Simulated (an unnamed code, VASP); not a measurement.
**Zr2CO2: VASP beside the unnamed code**

```
CELL_PARAMETERS angstrom
3.35512 0.00000 0.00000
-1.67756 2.76726 0.00000
0.00000 0.00000 34.00000
ATOMIC_POSITIONS crystal
Zr 0.30961 0.61923 0.54347
Zr 0.69039 0.38077 0.45653
C 0.00000 0.00000 0.50000
O 0.95319 0.90638 0.57424
O 0.04681 0.09362 0.42576
```

Change from the starting cell: strain along x +0.050, atoms relaxed.

Alike in both runs: functional PBE; dispersion D3(BJ); k mesh 12 × 12 × 1; occupations gaussian, width 0.02 eV; no spin polarisation.

The unnamed code relaxed the structure, and its values are those at the end. VASP's run is a single point on that final structure, the one shown.

```csv
,VASP,unnamed code
version,VASP 6.6.1,unnamed code
potentials or method,"VASP PAW PBE potentials, release 64 (Zr_sv, C, O)","scalar-relativistic, plane waves, PAW"
plane-wave cutoff (eV),520,420
valence electrons in the cell,40,40
```

|  | VASP | unnamed code | unnamed code less VASP |
| --- | --- | --- | --- |
| gap on the k mesh at the Fermi level (eV) | 0.24 | 0.24 | -0.001 |
| least direct gap on the mesh (eV) | 0.37 | 0.37 | +0.002 |
| rms of the force components (eV/Å) | 0.008 | 0.001 | -0.0071 |

With one functional, cell and mesh, what is left measures potentials, basis and numerics. The unnamed code warned: «stress_scf_threshold_loose».

How long it took:

|  | VASP | unnamed code |
| --- | --- | --- |
| wall time | not given | 153 s |
| run on | 1 core | 1 thread |
| processor | Intel Xeon Platinum 8559C (Emerald Rapids) | not recorded |
| launch command | `mpirun -np 1 vasp_std > vasp.out` | `dft run input.yaml --threads 1 --pin off --max-ram 3072MiB --backend cpu --events-out ev --progress --plain --runs-dir out` |

Each time is that of a single run on a shared host, so it is rough. The unnamed code's time covers its whole relaxation, of 8 steps. The unnamed code was a development build.
